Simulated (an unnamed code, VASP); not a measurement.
## Mo2N: VASP beside the unnamed code

Aim: how closely do two programs agree when they are given the same cell, functional and k mesh? The cell is taken from a series of runs on this material, whose earlier steps may have relaxed, scaled, displaced or heated it; both programs get it as it stands.

Program: the unnamed code. Level of theory: plane waves, with VASP 6.6.1 beside it; PBE. Results are calculated unless marked as measured.

## 1. Starting point

The cell holds 3 atoms: 1 N and 2 Mo. Its edges and angles: a = 2.801 Å, b = 2.801 Å, c = 28.600 Å, α = 90.0°, β = 90.0°, γ = 120.0°. Vacuum lies along c.

Structure file:

```xyz
3
Lattice="2.8011 0.0000 0.0000 -1.4006 2.4259 0.0000 0.0000 0.0000 28.6000" Properties=species:S:1:pos:R:3
N     0.0000    0.0000   10.0000
Mo    0.0000    1.6172   11.3907
Mo    1.4006    0.8086    8.6093
```

## 2. VASP: zone-centre phonons, PBE

Second derivatives magnify differences that forces hide, and they need a tight electronic threshold.

Lines of VASP's logs that name or quote its potential files are left out.

INCAR

```
SYSTEM = Mo2N
PREC = Accurate
ENCUT = 600
EDIFF = 1E-08
NELM = 120
ISMEAR = 1
SIGMA = 0.2
LREAL = .FALSE.
ALGO = Normal
GGA = PE
NBANDS = 22
LASPH = .TRUE.
LORBIT = 11
LWAVE = .FALSE.
LCHARG = .FALSE.
ISIF = 2
IBRION = 8
GGA_COMPAT = .FALSE.
NELMDL = -8
KPAR = 2
```

POSCAR

```
Mo2N
1.0
    2.8011454422      0.0000000000      0.0000000000
   -1.4005727211      2.4258631126      0.0000000000
    0.0000000000      0.0000000000     28.6000000000
N Mo
1 2
Direct
    0.0000000000      0.0000000000      0.3496503497
    0.3333333333      0.6666666667      0.3982745420
    0.6666666667      0.3333333333      0.3010261574
```

KPOINTS

```
Automatic mesh
0
Gamma
18 18 1
0 0 0
```

The projector-augmented-wave data sets are N and Mo_sv (PBE family, release 64).

Started as:

```sh
$ mpirun -np 2 vasp_std
```

Numbers of over 12 decimals in the logs are rounded to 6 here.

Output:

```text
[banner, memory and clock lines left out]
running    2 mpi-ranks, on    1 nodes
 distrk:  each k-point on    1 cores,    2 groups
 distr:  one band on    1 cores,    1 groups

 POSCAR found type information on POSCAR N Mo
 POSCAR found :  2 types and       3 ions
 LDA part: xc-table for (Slater+PW92), standard interpolation
 POSCAR, INCAR and KPOINTS ok, starting setup
 FFT: planning ... GRIDC
 FFT: planning ... GRID_SOFT
 FFT: planning ... GRID
 WAVECAR not read
 entering main loop
       N       E                     dE             d eps       ncg     rms          rms(c)
DAV:   1     0.323473855829E+03    0.32347E+03   -0.19828E+04  2116   0.135E+03
DAV:   2    -0.105677385554E+02   -0.33404E+03   -0.32102E+03  2042   0.360E+02
DAV:   3    -0.309533393541E+02   -0.20386E+02   -0.19412E+02  2040   0.799E+01
DAV:   4    -0.317814378000E+02   -0.82810E+00   -0.80675E+00  2032   0.141E+01
DAV:   5    -0.318103683140E+02   -0.28931E-01   -0.28863E-01  2046   0.210E+00
DAV:   6    -0.318110203058E+02   -0.65199E-03   -0.65184E-03  2138   0.303E-01
DAV:   7    -0.318110418807E+02   -0.21575E-04   -0.21574E-04  2100   0.389E-02
DAV:   8    -0.318110421154E+02   -0.23463E-06   -0.23458E-06  2076   0.497E-03    0.291E+01
DAV:   9    -0.285559897039E+02    0.32551E+01   -0.22119E+01  1916   0.321E+01    0.830E+00
DAV:  10    -0.281990334968E+02    0.35696E+00   -0.38760E+00  1890   0.122E+01    0.662E+00
DAV:  11    -0.280411287200E+02    0.15790E+00   -0.81301E-01  1878   0.664E+00    0.541E-01
DAV:  12    -0.280386931056E+02    0.24356E-02   -0.36585E-02  1840   0.158E+00    0.245E-01
DAV:  13    -0.280379574436E+02    0.73566E-03   -0.24218E-03  2120   0.379E-01    0.806E-02
DAV:  14    -0.280377307415E+02    0.22670E-03   -0.39530E-04  2054   0.137E-01    0.427E-02
[...]
DAV:  22    -0.280378911016E+02   -0.10418E-04   -0.56882E-07  1488   0.212E-03    0.366E-04
DAV:  23    -0.280378957922E+02   -0.46905E-05   -0.13438E-07  1442   0.109E-03    0.189E-04
DAV:  24    -0.280378990345E+02   -0.32423E-05   -0.11901E-07  1392   0.615E-04    0.100E-04
DAV:  25    -0.280378999867E+02   -0.95217E-06   -0.33091E-08  1300   0.368E-04    0.533E-05
DAV:  26    -0.280379001675E+02   -0.18086E-06   -0.37605E-09  1152   0.165E-04    0.215E-05
DAV:  27    -0.280379002088E+02   -0.41317E-07   -0.47360E-10  1068   0.834E-05    0.820E-06
DAV:  28    -0.280379002198E+02   -0.10978E-07   -0.64091E-11  1042   0.480E-05    0.518E-06
DAV:  29    -0.280379002218E+02   -0.19486E-08    0.20710E-10   886   0.236E-05
   1 F= -.28037900E+02 E0= -.28037084E+02  d E =-.244790E-02
 Linear response reoptimize wavefunctions to high precision
DAV:   1    -0.280379002227E+02   -0.98589E-09    0.25263E-10   964   0.147E-05
DAV:   2    -0.280379002227E+02    0.36380E-11    0.26253E-10   886   0.546E-06
 Linear response DOF=           4
 Linear response progress:
  Degree of freedom:   1/  4
       N       E                     dE             d eps       ncg     rms          rms(c)
RMM:   1    -0.238381479474E+00   -0.23838E+00    0.38438E-02  8490   0.232E+00
RMM:   2    -0.224746409314E+00    0.13635E-01   -0.19554E-02  6351   0.590E-01    0.261E-01
RMM:   3    -0.225955251047E+00   -0.12088E-02   -0.32162E-03  6877   0.205E-01    0.138E-01
RMM:   4    -0.227533031967E+00   -0.15778E-02   -0.70944E-04  6615   0.130E-01    0.269E-02
RMM:   5    -0.227577399482E+00   -0.44368E-04   -0.61825E-05  7584   0.339E-02    0.635E-03
RMM:   6    -0.227533261295E+00    0.44138E-04   -0.52891E-06  7368   0.829E-03    0.202E-03
RMM:   7    -0.227530083858E+00    0.31774E-05   -0.55584E-07  7167   0.276E-03    0.580E-04
RMM:   8    -0.227534023714E+00   -0.39399E-05   -0.17754E-07  7988   0.101E-03    0.254E-04
RMM:   9    -0.227537006905E+00   -0.29832E-05   -0.57975E-08  7486   0.389E-04    0.679E-05
RMM:  10    -0.227536383265E+00    0.62364E-06   -0.75285E-08  7943   0.131E-04    0.151E-05
RMM:  11    -0.227536350317E+00    0.32948E-07   -0.35754E-08  7630   0.450E-05    0.565E-06
RMM:  12    -0.227536324294E+00    0.26023E-07   -0.12273E-08  7878   0.170E-05    0.218E-06
RMM:  13    -0.227536325064E+00   -0.76950E-09   -0.70748E-09  6911   0.745E-06    0.123E-06
 first order change of Fermi-energy   0.63082E-03
 force on displaced ion       1 direction 1 :  -3.094   0.000   0.000
 Linear response progress:
  Degree of freedom:   2/  4
       N       E                     dE             d eps       ncg     rms          rms(c)
RMM:   1    -0.287780781477E+00   -0.28778E+00    0.10273E-01  3543   0.250E+00
RMM:   2    -0.271920481013E+00    0.15860E-01   -0.17729E-02  2421   0.635E-01    0.702E-01
RMM:   3    -0.272785753537E+00   -0.86527E-03   -0.39694E-03  2576   0.256E-01    0.408E-01
RMM:   4    -0.275980992238E+00   -0.31952E-02   -0.15365E-03  2503   0.228E-01    0.219E-01
RMM:   5    -0.274506265948E+00    0.14747E-02   -0.10356E-03  2519   0.159E-01    0.677E-02
RMM:   6    -0.274253768776E+00    0.25250E-03   -0.77397E-05  2293   0.529E-02    0.101E-02
RMM:   7    -0.274193106421E+00    0.60662E-04   -0.14967E-05  2958   0.181E-02    0.257E-03
RMM:   8    -0.274204449073E+00   -0.11343E-04   -0.19319E-06  2684   0.533E-03    0.965E-04
RMM:   9    -0.274204784603E+00   -0.33553E-06   -0.21213E-07  2728   0.182E-03    0.298E-04
RMM:  10    -0.274206396698E+00   -0.16121E-05    0.30044E-07  3112   0.632E-04    0.202E-04
RMM:  11    -0.274207173927E+00   -0.77723E-06    0.32309E-07  2654   0.298E-04    0.971E-05
RMM:  12    -0.274207077698E+00    0.96228E-07   -0.13713E-09  3003   0.152E-04    0.671E-05
RMM:  13    -0.274206698149E+00    0.37955E-06   -0.85481E-08  2965   0.307E-04    0.254E-05
RMM:  14    -0.274206576190E+00    0.12196E-06    0.63205E-08  2921   0.777E-05    0.150E-05
RMM:  15    -0.274206731785E+00   -0.15560E-06    0.77702E-09  2957   0.109E-04    0.803E-06
RMM:  16    -0.274206682776E+00    0.49010E-07    0.24688E-08  2924   0.759E-05    0.386E-06
RMM:  17    -0.274206666204E+00    0.16571E-07   -0.52456E-09  2817   0.425E-05    0.187E-06
RMM:  18    -0.274206672982E+00   -0.67772E-08    0.19869E-09  2378   0.162E-05    0.816E-07
 first order change of Fermi-energy  -0.16751E-02
 force on displaced ion       1 direction 3 :  -0.000   0.000 -16.939
 Linear response progress:
  Degree of freedom:   3/  4
       N       E                     dE             d eps       ncg     rms          rms(c)
RMM:   1    -0.733093150754E+00   -0.73309E+00    0.37256E+00  7591   0.206E+01
RMM:   2    -0.533319436427E+00    0.19977E+00   -0.30044E-01 10454   0.381E+00    0.200E-01
RMM:   3    -0.531426673108E+00    0.18928E-02   -0.10697E-02 14217   0.612E-01    0.111E-01
RMM:   4    -0.529751868062E+00    0.16748E-02   -0.18121E-03 15391   0.230E-01    0.413E-02
RMM:   5    -0.529505044324E+00    0.24682E-03   -0.34025E-04 16620   0.790E-02    0.711E-03
RMM:   6    -0.529626999762E+00   -0.12196E-03   -0.17671E-04 14992   0.304E-02    0.748E-03
RMM:   7    -0.529642559435E+00   -0.15560E-04   -0.26243E-04 15098   0.162E-02    0.345E-03
RMM:   8    -0.529748753599E+00   -0.10619E-03   -0.20759E-04 13815   0.131E-02    0.152E-03
RMM:   9    -0.529752424078E+00   -0.36705E-05   -0.11441E-04 15298   0.608E-03    0.250E-04
RMM:  10    -0.529748245279E+00    0.41788E-05   -0.72974E-05 15218   0.341E-03    0.179E-04
RMM:  11    -0.529748092014E+00    0.15327E-06   -0.48349E-05 16310   0.204E-03    0.175E-04
RMM:  12    -0.529751069451E+00   -0.29774E-05   -0.30640E-05 14736   0.149E-03    0.521E-05
RMM:  13    -0.529752124934E+00   -0.10555E-05   -0.19341E-05 16221   0.924E-04    0.441E-05
RMM:  14    -0.529753007512E+00   -0.88258E-06   -0.11987E-05 15833   0.608E-04    0.297E-05
[...]
RMM:  21    -0.529754146477E+00   -0.61509E-07   -0.68560E-07 15748   0.446E-05    0.793E-06
RMM:  22    -0.529754293204E+00   -0.14673E-06   -0.44197E-07 16394   0.390E-05    0.673E-07
RMM:  23    -0.529754325097E+00   -0.31894E-07   -0.27190E-07 16244   0.230E-05    0.872E-07
RMM:  24    -0.529754288771E+00    0.36326E-07   -0.18493E-07 12768   0.164E-05    0.192E-06
RMM:  25    -0.529754291437E+00   -0.26658E-08   -0.14950E-07  8227   0.106E-05    0.182E-06
RMM:  26    -0.529754295997E+00   -0.45596E-08   -0.10284E-07  8141   0.806E-06    0.186E-06
RMM:  27    -0.529754330337E+00   -0.34340E-07   -0.71513E-08 15448   0.850E-06    0.283E-07
RMM:  28    -0.529754338217E+00   -0.78798E-08   -0.46583E-08 11095   0.503E-06    0.556E-07
 first order change of Fermi-energy   0.18439E-03
 force on displaced ion       2 direction 1 :  -3.487   0.003   0.001
 Linear response progress:
  Degree of freedom:   4/  4
       N       E                     dE             d eps       ncg     rms          rms(c)
RMM:   1    -0.103189825305E+01   -0.10319E+01    0.35641E+00  1742   0.205E+01
RMM:   2    -0.825799210436E+00    0.20610E+00   -0.32766E-01  2404   0.375E+00    0.558E-01
RMM:   3    -0.826879360076E+00   -0.10801E-02   -0.86714E-03  3049   0.530E-01    0.355E-01
RMM:   4    -0.838967930567E+00   -0.12089E-01   -0.13368E-02  2990   0.464E-01    0.639E-01
RMM:   5    -0.826160677221E+00    0.12807E-01   -0.46366E-03  2645   0.330E-01    0.284E-02
RMM:   6    -0.826153524093E+00    0.71531E-05   -0.39861E-04  3214   0.803E-02    0.950E-03
RMM:   7    -0.826167231836E+00   -0.13708E-04   -0.67673E-05  3205   0.268E-02    0.559E-03
RMM:   8    -0.826182976611E+00   -0.15745E-04   -0.11779E-05  3373   0.115E-02    0.262E-03
RMM:   9    -0.826188553690E+00   -0.55771E-05   -0.67438E-06  3427   0.593E-03    0.101E-03
RMM:  10    -0.826186106271E+00    0.24474E-05   -0.86402E-06  3254   0.284E-03    0.267E-04
RMM:  11    -0.826184113644E+00    0.19926E-05   -0.55781E-06  3251   0.155E-03    0.137E-04
RMM:  12    -0.826184491927E+00   -0.37828E-06   -0.37816E-06  3197   0.993E-04    0.772E-05
RMM:  13    -0.826184706771E+00   -0.21484E-06   -0.20144E-06  3329   0.655E-04    0.443E-05
RMM:  14    -0.826184923115E+00   -0.21634E-06   -0.10259E-06  3262   0.421E-04    0.252E-05
RMM:  15    -0.826185254907E+00   -0.33179E-06   -0.60927E-07  3382   0.302E-04    0.152E-05
RMM:  16    -0.826185233699E+00    0.21208E-07   -0.29305E-07  3301   0.176E-04    0.105E-05
RMM:  17    -0.826185362736E+00   -0.12904E-06   -0.21289E-07  3236   0.147E-04    0.739E-06
RMM:  18    -0.826185431639E+00   -0.68903E-07   -0.53951E-08  3285   0.990E-05    0.595E-06
RMM:  19    -0.826185498190E+00   -0.66551E-07   -0.35897E-08  3264   0.742E-05    0.334E-06
RMM:  20    -0.826185552776E+00   -0.54586E-07   -0.57228E-09  3197   0.540E-05    0.144E-06
RMM:  21    -0.826185574542E+00   -0.21766E-07   -0.19822E-08  3194   0.324E-05    0.150E-06
RMM:  22    -0.826185586531E+00   -0.11989E-07   -0.87243E-09  3164   0.205E-05    0.161E-06
RMM:  23    -0.826185591222E+00   -0.46910E-08   -0.16807E-08  2891   0.136E-05    0.199E-06
 first order change of Fermi-energy  -0.38949E+00
 force on displaced ion       2 direction 3 :  -0.000  -0.000  -9.993
 Linear response finished
```

Hardware: 2 MPI ranks of Intel Xeon Platinum 8488C (Sapphire Rapids), shared host.

OUTCAR, selected parts (step 2):

```text
ion  position               nearest neighbor table
   1  0.000  0.000  0.350-   3 2.13   2 2.13   3 2.13   2 2.13   3 2.13   2 2.13
   2  0.333  0.667  0.398-   1 2.13   1 2.13   1 2.13   3 3.22   3 3.22   3 3.22
   3  0.667  0.333  0.301-   1 2.13   1 2.13   1 2.13   2 3.22   2 3.22   2 3.22

  LATTYP: Found a hexagonal cell.
 ALAT       =     2.8011454422
 C/A-ratio  =    10.2101088966

 Subroutine GETGRP returns: Found 12 space group operations
 (whereof  6 operations were pure point group operations)

The static configuration has the point symmetry C_3v.
 The point group associated with its full space group is D_3d.

 Found     37 irreducible k-points:

   k-points           NKPTS =     37   k-points in BZ     NKDIM =     37   number of bands    NBANDS=     22

   dimension x,y,z NGX =    24 NGY =   24 NGZ =  240
   dimension x,y,z NGXF=    48 NGYF=   48 NGZF=  480

   ENCUT  =  600.0 eV  44.10 Ry    6.64 a.u.   5.59  5.59 57.12*2*pi/ulx,y,z

   NELECT =      33.0000    total number of electrons

 k-points in reciprocal lattice and weights: Automatic mesh
   0.00000000  0.00000000  0.00000000       0.003
   0.05555556  0.00000000  0.00000000       0.019
   0.11111111  0.00000000  0.00000000       0.019
   0.16666667  0.00000000  0.00000000       0.019
   0.22222222  0.00000000  0.00000000       0.019
   0.27777778  0.00000000  0.00000000       0.019
   0.33333333  0.00000000  0.00000000       0.019
   0.38888889  0.00000000  0.00000000       0.019
   0.44444444  0.00000000  0.00000000       0.019
[...]
0.33333333  0.27777778  0.00000000       0.037
   0.33333333  0.33333333  0.00000000       0.006

 average (electrostatic) potential at core
       1 -72.2603       2 -83.8840       3 -83.8840

  Total        0.0909299      0.0909299      0.0585596     -0.0000000      0.0000000     -0.0000000
  in kB        0.7496340      0.7496340      0.4827705     -0.0000000      0.0000000     -0.0000000
  external PRESSURE =       0.6606795 kB  Pullay stress =       0.0000000 kB

  energy-cutoff  :      600.00
  volume of cell :      194.34
      direct lattice vectors                 reciprocal lattice vectors
     2.801145442  0.000000000  0.000000000     0.356996815  0.206112207  0.000000000
    -1.400572721  2.425863113  0.000000000     0.000000000  0.412224414  0.000000000
     0.000000000  0.000000000 28.600000000     0.000000000  0.000000000  0.034965035

 POSITION                                       TOTAL-FORCE (eV/Angst)
 -----------------------------------------------------------------------------------
      0.00000      0.00000     10.00000         0.000000      0.000000      0.000000
     -0.00000      1.61724     11.39065         0.000000     -0.000000      0.043436
      1.40057      0.80862      8.60935        -0.000000      0.000000     -0.043436
 -----------------------------------------------------------------------------------
    total drift:                               -0.000000     -0.000000      0.000060

 Eigenvectors and eigenvalues of the dynamical matrix
 ----------------------------------------------------

   1 f  =   17.815536 THz   111.938315 2PiTHz  594.262321 cm-1    73.679104 meV
             X         Y         Z           dx          dy          dz
      0.000000  0.000000 10.000000     0.000000    0.000000    0.965196
     -0.000000  1.617242 11.390652     0.000000    0.000000   -0.184928
      1.400573  0.808621  8.609348    -0.000000   -0.000000   -0.184928

   2 f  =    7.613236 THz    47.835373 2PiTHz  253.950220 cm-1    31.485800 meV
             X         Y         Z           dx          dy          dz
      0.000000  0.000000 10.000000     0.965276    0.000002    0.000000
     -0.000000  1.617242 11.390652    -0.184720   -0.000000   -0.000000
      1.400573  0.808621  8.609348    -0.184720   -0.000000    0.000000

   3 f  =    7.613236 THz    47.835373 2PiTHz  253.950220 cm-1    31.485800 meV
             X         Y         Z           dx          dy          dz
      0.000000  0.000000 10.000000     0.000002   -0.965276   -0.000000
     -0.000000  1.617242 11.390652    -0.000000    0.184720   -0.000000
      1.400573  0.808621  8.609348    -0.000000    0.184720    0.000000

   4 f  =    5.404292 THz    33.956170 2PiTHz  180.267788 cm-1    22.350347 meV
             X         Y         Z           dx          dy          dz
      0.000000  0.000000 10.000000    -0.000000    0.000000   -0.000000
     -0.000000  1.617242 11.390652     0.000000   -0.000000   -0.707107
      1.400573  0.808621  8.609348    -0.000000    0.000000    0.707107

   5 f  =    3.715975 THz    23.348161 2PiTHz  123.951594 cm-1    15.368032 meV
             X         Y         Z           dx          dy          dz
      0.000000  0.000000 10.000000     0.000000    0.000000   -0.000000
     -0.000000  1.617242 11.390652     0.707107   -0.000011   -0.000000
      1.400573  0.808621  8.609348    -0.707107    0.000011   -0.000000

   6 f  =    3.715975 THz    23.348161 2PiTHz  123.951594 cm-1    15.368032 meV
             X         Y         Z           dx          dy          dz
      0.000000  0.000000 10.000000    -0.000000   -0.000000    0.000000
     -0.000000  1.617242 11.390652     0.000011    0.707107    0.000000
      1.400573  0.808621  8.609348    -0.000011   -0.707107    0.000000

   7 f/i=    0.003593 THz     0.022578 2PiTHz    0.119862 cm-1     0.014861 meV
             X         Y         Z           dx          dy          dz
      0.000000  0.000000 10.000000    -0.117304   -0.233416    0.000000
     -0.000000  1.617242 11.390652    -0.306493   -0.609869    0.000000
      1.400573  0.808621  8.609348    -0.306493   -0.609869    0.000000

   8 f/i=    0.003593 THz     0.022578 2PiTHz    0.119862 cm-1     0.014861 meV
             X         Y         Z           dx          dy          dz
      0.000000  0.000000 10.000000     0.233416   -0.117304    0.000000
     -0.000000  1.617242 11.390652     0.609869   -0.306493    0.000000
      1.400573  0.808621  8.609348     0.609869   -0.306493    0.000000

   9 f/i=    0.013829 THz     0.086892 2PiTHz    0.461294 cm-1     0.057193 meV
             X         Y         Z           dx          dy          dz
      0.000000  0.000000 10.000000     0.000000   -0.000000   -0.261528
     -0.000000  1.617242 11.390652     0.000000   -0.000000   -0.682497
      1.400573  0.808621  8.609348     0.000000   -0.000000   -0.682497

 ELASTIC MODULI CONTR FROM IONIC RELAXATION (kBar)
 Direction    XX          YY          ZZ          XY          YZ          ZX
 --------------------------------------------------------------------------------
 XX        -476.7122   -411.2049   -400.5877     -0.0000     48.0817      0.0000
 YY        -411.2049   -476.7122   -400.5877      0.0000    -48.0817     -0.0000
 ZZ        -400.5877   -400.5877   -361.4538      0.0000     -0.0000     -0.0000
 XY          -0.0000      0.0000      0.0000    -32.7536      0.0000     61.1701
 YZ          48.0817    -48.0817     -0.0000      0.0000    -70.5832     -0.0000
 ZX           0.0000     -0.0000     -0.0000     61.1701     -0.0000   -114.2403
 --------------------------------------------------------------------------------
```

This run has no spin polarisation, so a moment on Mo, if there is one, isn't seen. Its electron count is odd, so without a moment it is a metal by construction.

(Continued in part 2 of 2.)

[Lines on the potential files, build, host, timing and source positions are cut from VASP's logs without a mark.]

[Logs are printed without paths, hosts, clocks, repeated set-up lines and the standing remarks that a program may print on its own settings, such as how far it seeks lower states.]

[Hosts, paths, dates, database ids (printed as entryN), source tags and the programs' standing remarks are cut or masked in the printed files.]

[VASP runs that did not converge can be left out without a line of their own.]
